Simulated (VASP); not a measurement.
# CaS (CaS (Fm-3m)) (Fm-3m) in VASP: single point with PBEsol

Aim: the single point of CaS (CaS (Fm-3m)) with PBEsol.

All numbers are computed with VASP 6.6.1; they aren't measurements. Logs are shortened: lines on timing, memory, paths and dates and some standing lists are left out, and cuts for length are marked.

### 1 The cell of the first run

The structure is cubic, space group Fm-3m (No. 225). The conventional cell has a = 5.633 Å, b = 5.633 Å, c = 5.633 Å, α = 90.00°, β = 90.00°, γ = 90.00°. Ca (site symmetry m-3m) has 6 S at 2.82 Å within 3.7 Å. S (site symmetry m-3m) has 6 Ca at 2.82 Å within 3.7 Å.

### 2 Single point, PBEsol

INCAR

```
ALGO     = Normal         # electronic algorithm
EDIFF    = 1E-6           # SCF threshold, eV
ENCUT    = 500            # plane-wave cutoff, eV
GGA      = PS             # functional
GGA_COMPAT= False        
ISIF     = 2              # what is computed and relaxed
ISMEAR   = -1             # smearing method
LASPH    = True           # aspherical terms in the spheres
LCHARG   = True           # write CHGCAR
LELF     = True           # ELF
LREAL    = False          # projectors in reciprocal space
LVHAR    = True         
LWAVE    = False          # write WAVECAR
NBANDS   = 42             # bands
NELM     = 120            # most SCF steps
PREC     = Accurate       # precision mode
SIGMA    = 0.01           # smearing width, eV
```

KPOINTS

```
k-points
0
Gamma
  2 2 2
```

POSCAR

```
CaS
1.0
    5.6332188000      0.0000000000      0.0000000000
    0.0000000000      5.6332188000      0.0000000000
    0.0000000000      0.0000000000      5.6332188000
Ca S
4 4
Direct
    0.0000000000      0.0000000000      0.0000000000
    0.0000000000      0.5000000000      0.5000000000
    0.5000000000      0.0000000000      0.5000000000
    0.5000000000      0.5000000000      0.0000000000
    0.0000000000      0.0000000000      0.5000000000
    0.0000000000      0.5000000000      0.0000000000
    0.5000000000      0.0000000000      0.0000000000
    0.5000000000      0.5000000000      0.5000000000
```

Potentials or basis: VASP PAW PBE potentials, release 64 (Ca_sv, S).

On the command line:

```sh
$ cat potpaw_PBE.64/Ca_sv/POTCAR potpaw_PBE.64/S/POTCAR > POTCAR
$ mpirun -np 1 vasp_std > vasp.out
```

OUTCAR:

```text
EDIFF = 1E-6
   ENCUT = 500
   GGA = PS
   ISIF = 2
   ISMEAR = -1
   LASPH = True
   LREAL = False
   NELM = 120
   PREC = Accurate

 ion  position               nearest neighbor table
   1  0.000  0.000  0.000-   5 2.82   6 2.82   7 2.82   5 2.82   6 2.82   7 2.82
   2  0.000  0.500  0.500-   5 2.82   6 2.82   8 2.82   6 2.82   5 2.82   8 2.82
   3  0.500  0.000  0.500-   5 2.82   7 2.82   8 2.82   7 2.82   8 2.82   5 2.82
   4  0.500  0.500  0.000-   6 2.82   7 2.82   8 2.82   8 2.82   7 2.82   6 2.82
   5  0.000  0.000  0.500-   1 2.82   2 2.82   3 2.82   1 2.82   2 2.82   3 2.82
   6  0.000  0.500  0.000-   1 2.82   2 2.82   4 2.82   2 2.82   1 2.82   4 2.82
   7  0.500  0.000  0.000-   1 2.82   3 2.82   4 2.82   3 2.82   4 2.82   1 2.82
   8  0.500  0.500  0.500-   2 2.82   3 2.82   4 2.82   4 2.82   3 2.82   2 2.82

  LATTYP: Found a simple cubic cell.
 ALAT       =     5.6332188000

  Lattice vectors:

 A1 = (   5.6332188000,   0.0000000000,   0.0000000000)
 A2 = (   0.0000000000,   5.6332188000,   0.0000000000)
 A3 = (   0.0000000000,   0.0000000000,   5.6332188000)

Analysis of symmetry for initial positions (statically):
=====================================================================
 Subroutine PRICEL returns following result:

  LATTYP: Found a face centered cubic cell.
 ALAT       =     5.6332188000

  Lattice vectors:

 A1 = (   2.8166094000,  -2.8166094000,   0.0000000000)
 A2 = (   2.8166094000,   0.0000000000,   2.8166094000)
 A3 = (   0.0000000000,  -2.8166094000,   2.8166094000)

   4 primitive cells build up your supercell.

 Routine SETGRP: Setting up the symmetry group for a
 simple cubic supercell.

 Subroutine GETGRP returns: Found 48 space group operations
 (whereof 48 operations were pure point group operations)
 out of a pool of 48 trial point group operations.

The static configuration has the point symmetry O_h .

Analysis of symmetry for dynamics (positions and initial velocities):
=====================================================================
 Subroutine PRICEL returns following result:

  LATTYP: Found a face centered cubic cell.
 ALAT       =     5.6332188000

  Lattice vectors:

 A1 = (   2.8166094000,  -2.8166094000,   0.0000000000)
 A2 = (   2.8166094000,   0.0000000000,   2.8166094000)
 A3 = (   0.0000000000,  -2.8166094000,   2.8166094000)

   4 primitive cells build up your supercell.

 Routine SETGRP: Setting up the symmetry group for a
 simple cubic supercell.

 Subroutine GETGRP returns: Found 48 space group operations
 (whereof 48 operations were pure point group operations)
 out of a pool of 48 trial point group operations.

The dynamic configuration has the point symmetry O_h .

 Subroutine INISYM returns: Found 48 space group operations
 (whereof 48 operations are pure point group operations),
 and found     4 'primitive' translations

----------------------------------------------------------------------------------------

                                     Primitive cell

  volume of cell :      44.6899

  direct lattice vectors                    reciprocal lattice vectors
     2.816609400 -2.816609400  0.000000000     0.177518402 -0.177518402 -0.177518402
     2.816609400  0.000000000  2.816609400     0.177518402  0.177518402  0.177518402
     0.000000000 -2.816609400  2.816609400    -0.177518402 -0.177518402  0.177518402

  length of vectors
     3.983287213  3.983287213  3.983287213     0.307470892  0.307470892  0.307470892

  position of ions in fractional coordinates (direct lattice)
     0.000000000  0.000000000  0.000000000
     0.500000000  0.500000000  0.500000000

  ion indices of the primitive-cell ions
   primitive index   ion index
                 1           1
                 2           5

----------------------------------------------------------------------------------------

 KPOINTS: k-points

Automatic generation of k-mesh.
 Grid dimensions read from file:
 generate k-points for:    2    2    2

 Generating k-lattice:

  Cartesian coordinates                     Fractional coordinates (reciprocal lattice)
     0.088759201  0.000000000  0.000000000     0.500000000  0.000000000  0.000000000
     0.000000000  0.088759201  0.000000000     0.000000000  0.500000000  0.000000000
     0.000000000  0.000000000  0.088759201     0.000000000  0.000000000  0.500000000

  Length of vectors
     0.088759201  0.088759201  0.088759201

  Shift w.r.t. Gamma in fractional coordinates (k-lattice)
     0.000000000  0.000000000  0.000000000

 Subroutine IBZKPT returns following result:
 ===========================================

 Found      4 irreducible k-points:

 Following reciprocal coordinates:
            Coordinates               Weight
  0.000000  0.000000  0.000000      1.000000
  0.500000  0.000000  0.000000      3.000000
  0.500000  0.500000  0.000000      3.000000
  0.500000  0.500000  0.500000      1.000000
   k-points           NKPTS =      4   k-points in BZ     NKDIM =      4   number of bands    NBANDS=     42
   number of dos      NEDOS =    301   number of ions     NIONS =      8
   total plane-waves  NPLWV =  74088
   dimension x,y,z NGX =    42 NGY =   42 NGZ =   42
   dimension x,y,z NGXF=    84 NGYF=   84 NGZF=   84
   ions per type =               4   4
   NGX,Y,Z   is equivalent  to a cutoff of  12.39, 12.39, 12.39 a.u.
   NGXF,Y,Z  is equivalent  to a cutoff of  24.79, 24.79, 24.79 a.u.
 SYSTEM =  unknown system
   PREC   = accura    normal or accurate (medium, high low for compatibility)
   ISTART =      0    job   : 0-new  1-cont  2-samecut
   ICHARG =      2    charge: 1-file 2-atom 10-const
   ISPIN  =      1    spin polarized calculation?
   LNONCOLLINEAR =      F non collinear calculations
   LSORBIT =      F    spin-orbit coupling
   LASPH  =      T    aspherical Exc in radial PAW
   ENCUT  =  500.0 eV  36.75 Ry    6.06 a.u.  10.27 10.27 10.27*2*pi/ulx,y,z
   NELM   =    120;   NELMIN=  2; NELMDL= -5     # of ELM steps
   EDIFF  = 0.1E-05   stopping-criterion for ELM
   LREAL  =      F    real-space projection
   EDIFFG = 0.1E-04   stopping-criterion for IOM
   NSW    =      0    number of steps for IOM
   IBRION =     -1    ionic relax: 0-MD 1-quasi-New 2-CG
   NFREE  =      0    steps in history (QN), initial steepest desc. (CG)
   ISIF   =      2    stress and relaxation
   ISYM   =      2    0-nonsym 1-usesym 2-fastsym
   POTIM  = 0.5000    time-step for ionic-motion
   TEBEG  =    0.0;   TEEND  =   0.0 temperature during run
   PSTRESS=    0.0 pullay stress
   NELECT =      64.0000    total number of electrons
   NUPDOWN=      -1.0000    fix difference up-down
   EMIN   =  10.00;   EMAX   =-10.00  energy-range for DOS
   EFERMI =   0.00;   METHOD = LEGACY
   ISMEAR =    -1;   SIGMA  =   0.01  broadening in eV -4-tet -1-fermi 0-gaus
   EFERMI_NEDOS =   21; number of points for ismear=-14 and -15
   IALGO  =     38    algorithm
   IMIX   =      4    mixing-type and parameters
     AMIX     =   0.40;   BMIX     =  1.00
     AMIX_MAG =   1.60;   BMIX_MAG =  1.00
  volume/ion in A,a.u.               =      22.34       150.79
  Fermi-wavevector in a.u.,A,eV,Ry     =   1.162460  2.196732 18.385749  1.351314
  Thomas-Fermi vector in A             =   2.299021
   LORBIT       =      0    0 simple, 1 ext, 2 COOP (PROOUT), +10 PAW based schemes
   GGA     = PS    functional components
   LHFCALC =     F    Hartree Fock is set to
   AEXX    =    0.0000 exact exchange contribution
   IVDW    =     0    specifies the selected vdW correction
   LEPSILON=     F    determine dielectric tensor
   LRPA    =     F    only Hartree local field effects (RPA)
 non-spin polarized calculation
  energy-cutoff  :      500.00
  volume of cell :      178.76
 maximum number of plane-waves:      4632
 NGX is ok and might be reduce to    42
   NGX = 21   NGY = 21   NGZ = 21

 number of electron      63.9999982 magnetization

 Free energy of the ion-electron system (eV)
  ---------------------------------------------------
  ext. energy  EPLUGINS =         0.00000000
  ---------------------------------------------------
  free energy    TOTEN  =       -43.34043214 eV

  energy without entropy =      -43.34043214  energy(sigma->0) =      -43.34043214

 E-fermi :   3.2860     XC(G=0):  -9.6467

 val. band max:        2.9220242986   @ k =   0.0000   0.0000   0.0000
 cond. band min:       5.0305012493   @ k =   0.0000   0.0000   0.0000
 fundamental gap:      2.1084769507
 Fermi energy:         3.2859575288

 k-point     1 :       0.0000    0.0000    0.0000
  band No.  band energies     occupation
      1     -36.0455      2.00000
      2     -36.0270      2.00000
      3     -36.0270      2.00000
      4     -36.0270      2.00000
      5     -17.2549      2.00000
      6     -17.2549      2.00000
[... 34 lines left out ...]
     41       7.6019      0.00000
     42       8.5043      0.00000

 k-point     2 :       0.5000    0.0000    0.0000
  band No.  band energies     occupation
      1     -36.0362      2.00000
      2     -36.0362      2.00000
      3     -36.0269      2.00000
      4     -36.0269      2.00000
      5     -17.2108      2.00000
      6     -17.2108      2.00000
[... 34 lines left out ...]
     41       8.1105      0.00000
     42       8.1116      0.00000

 k-point     3 :       0.5000    0.5000    0.0000
  band No.  band energies     occupation
      1     -36.0315      2.00000
      2     -36.0315      2.00000
      3     -36.0315      2.00000
      4     -36.0315      2.00000
      5     -17.2492      2.00000
      6     -17.2492      2.00000
[... 34 lines left out ...]
     41       8.5473      0.00000
     42       8.5475      0.00000

 k-point     4 :       0.5000    0.5000    0.5000
  band No.  band energies     occupation
      1     -36.0314      2.00000
      2     -36.0314      2.00000
      3     -36.0314      2.00000
      4     -36.0314      2.00000
      5     -17.3093      2.00000
      6     -17.3093      2.00000
[... 34 lines left out ...]
     41       9.1220      0.00000
     42       9.1220      0.00000

------------------------ aborting loop because EDIFF is reached ----------------------------------------

  FORCE on cell =-STRESS in cart. coord.  units (eV):
  Direction    XX          YY          ZZ          XY          YZ          ZX
  --------------------------------------------------------------------------------------
  -------------------------------------------------------------------------------------
  Total        1.0598943      1.0598943      1.0598943      0.0000000     -0.0000000      0.0000000
  in kB        9.4995556      9.4995556      9.4995556      0.0000000     -0.0000000      0.0000000
  external PRESSURE =       9.4995556 kB  Pullay stress =       0.0000000 kB

 VOLUME and BASIS-vectors are now :
 -----------------------------------------------------------------------------
  energy-cutoff  :      500.00
  volume of cell :      178.76
      direct lattice vectors                 reciprocal lattice vectors
     5.633218800  0.000000000  0.000000000     0.177518402  0.000000000  0.000000000
     0.000000000  5.633218800  0.000000000     0.000000000  0.177518402  0.000000000
     0.000000000  0.000000000  5.633218800     0.000000000  0.000000000  0.177518402

 POSITION                                       TOTAL-FORCE (eV/Angst)
 -----------------------------------------------------------------------------------
      0.00000      0.00000      0.00000         0.000000     -0.000000     -0.000000
      0.00000      2.81661      2.81661        -0.000000      0.000000     -0.000000
      2.81661      0.00000      2.81661        -0.000000      0.000000     -0.000000
      2.81661      2.81661      0.00000        -0.000000      0.000000     -0.000000
      0.00000      0.00000      2.81661        -0.000000     -0.000000      0.000000
      0.00000      2.81661      0.00000        -0.000000     -0.000000      0.000000
      2.81661      0.00000      0.00000        -0.000000     -0.000000      0.000000
      2.81661      2.81661      2.81661        -0.000000     -0.000000      0.000000
 -----------------------------------------------------------------------------------
    total drift:                                0.000000     -0.000000     -0.000000

  FREE ENERGIE OF THE ION-ELECTRON SYSTEM (eV)
  ---------------------------------------------------
  free  energy   TOTEN  =       -43.3404321409 eV

  energy  without entropy=      -43.3404321409  energy(sigma->0) =      -43.34043214
```

Wall time 29 s (1 thread of Intel Xeon Platinum 8559C (Emerald Rapids), shared host); peak memory 0.24 GiB.

Results:

| Item | Value |
| --- | --- |
| Free energy | -43.3404 eV |
| Pressure | 0.9 GPa |
| Band gap on the k mesh | 2.11 eV |

Caveat: the k points lie up to 0.56 Å⁻¹ apart; the PAW data sets were made with another functional, which shifts forces and pressure a little.
